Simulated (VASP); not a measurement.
Method: AM05 GGA, VASP's PBE PAW potentials (set 64) (plane waves; VASP).

VASP ran on this input.

### INCAR
```
SYSTEM = Mg3Sb2
PREC = Accurate
ENCUT = 520
EDIFF = 1E-7
NELM = 100
ALGO = Normal
LREAL = .FALSE.
LASPH = .TRUE.
ISMEAR = 0
SIGMA = 0.05
GGA = AM
LMAXMIX = 4
LWAVE = .FALSE.
LCHARG = .FALSE.
ISIF = 4
IBRION = 2
NSW = 30
EDIFFG = -0.01
```

KPOINTS:
```
kpoints
0
Gamma
6 6 3
```

**POSCAR**
```
Mg3Sb2
1
    2.3058575047    -3.9938625141     0.0000000000
    2.3058575047     3.9938625141     0.0000000000
    0.0000000000     0.0000000000     7.2445790795
Mg Sb
3 2
Direct
  0.0000000000   1.0000000000   0.0000000000
  0.3333330000   0.6666670000   0.6332482853
  0.6666670000   0.3333330000   0.3667517147
  0.3333330000   0.6666670000   0.2236956423
  0.6666670000   0.3333330000   0.7763043577
```

POTCAR, in this order: Mg Sb (PBE.64 set). Program: vasp_std.

Estimate the energy per atom (σ→0).

```
Item                           Result
---------------------  --------------
energy per atom (σ→0)  -3.017 eV/atom
```

File OSZICAR:
```
...
   5 F= -.15083530E+02 E0= -.15083509E+02  d E =-.120365E-02
       N       E                     dE             d eps       ncg     rms          rms(c)
DAV:   1    -0.150836124452E+02   -0.82616E-04   -0.24006E-03   456   0.305E-01    0.166E-02
DAV:   2    -0.150836040590E+02    0.83863E-05   -0.12953E-04   472   0.733E-02    0.946E-03
DAV:   3    -0.150835971276E+02    0.69314E-05   -0.15918E-05   496   0.229E-02    0.290E-03
DAV:   4    -0.150835967598E+02    0.36776E-06   -0.25357E-06   460   0.981E-03    0.106E-03
DAV:   5    -0.150835967302E+02    0.29626E-07   -0.27066E-07   420   0.312E-03
   6 F= -.15083597E+02 E0= -.15083575E+02  d E =-.669243E-04
```

The compound is Mg3Sb2 in the a-la2o3 structure. This cell is one point of a volume scan, at 1.03 of the reference volume. Symmetry was kept, so distortions that lower it aren't found.
